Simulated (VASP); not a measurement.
Input:

```xyz
2
Lattice="0.0000 3.0157 3.0157 3.0157 0.0000 3.0157 3.0157 3.0157 0.0000" Properties=species:S:1:pos:R:3 pbc="T T T"
Hg     0.0000     0.0000     0.0000
S      1.5079     1.5079     1.5079
```

Level of theory: vdW-DF-cx, VASP's PBE PAW potentials (set 64) (plane waves; VASP). Settings: 520 eV cut-off, 11×11×11 Γ-centred mesh, first-order Methfessel-Paxton smearing of 0.10 eV, potentials Hg S.

**Question.** Give the stress tensor in GPa (positive for a compressed cell).

**Answer.** 
```
-2.92   0.00   0.00
 0.00  -2.92   0.00
 0.00   0.00  -2.92
```
The pressure is its mean diagonal, -2.92 GPa.

The compound is HgS in the zinc blende structure, metacinnabar; cinnabar is the stable form. This cell is one point of a volume scan, at 1.06 of the reference volume.
